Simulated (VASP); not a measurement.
Here is a VASP 6.6.1 calculation.

File INCAR:

```
SYSTEM = Nb2S2N
PREC     = Accurate       ! precision mode
ENCUT    = 520            ! plane-wave cutoff, eV
EDIFF    = 1E-6           ! SCF threshold, eV
ISMEAR   = 0              ! smearing method
SIGMA    = 0.1            ! smearing width, eV
LREAL    = .FALSE.        ! projectors in reciprocal space
LASPH    = .TRUE.         ! aspherical terms in the spheres
NELM     = 100            ! most SCF steps
ALGO     = Fast           ! electronic algorithm
ISIF     = 2              ! what is computed and relaxed
LWAVE    = .FALSE.        ! write WAVECAR
LCHARG   = .FALSE.        ! write CHGCAR
LDIPOL   = .TRUE.       
IDIPOL   = 3            
DIPOL    = 0.5 0.5 0.500
GGA      = PE             ! functional
IVDW     = 12             ! dispersion correction
NBANDS   = 30             ! bands
```

The input KPOINTS:

```
regular mesh
0
G
  9 9 1
  0 0 0
```

File POSCAR:

```
Nb2S2N
1.0
    3.1041200000      0.0000000000      0.0000000000
   -1.5520600000      2.6882467764      0.0000000000
    0.0000000000      0.0000000000     34.0000000000
Nb N S
2 1 2
Direct
    0.3333333333      0.6666666667      0.5368145820
    0.6666666667      0.3333333333      0.4631854180
    0.0000000000      0.0000000000      0.5000000000
    0.0000000000      0.0000000000      0.5905311567
    0.0000000000      0.0000000000      0.4094688433
```

Potentials or basis: VASP PAW PBE potentials, release 64 (Nb_sv, N, S).

The run is started by

```bash
$ cat potpaw_PBE.64/Nb_sv/POTCAR potpaw_PBE.64/N/POTCAR potpaw_PBE.64/S/POTCAR > POTCAR
$ mpirun -np 1 vasp_std > vasp.out
```

Estimate the band gap on the k mesh.

none (metal or under the smearing width).

What does it give for the dispersion energy per atom?

-0.391 eV.

Predict the largest force.

3.075 eV/Å.

Forces on the atoms (eV/Å):
```
Nb   0.000  0.000  3.075
Nb   0.000  0.000 -3.075
N    0.000  0.000  0.000
S    0.000  0.000 -2.239
S    0.000  0.000  2.239
```

Cost: the PBE+D3(BJ) single point behind this (5 atoms in its input) took 4.2 min of wall time on one MPI rank of Intel Xeon Platinum 8488C (Sapphire Rapids). The host was shared, so the time is rough.
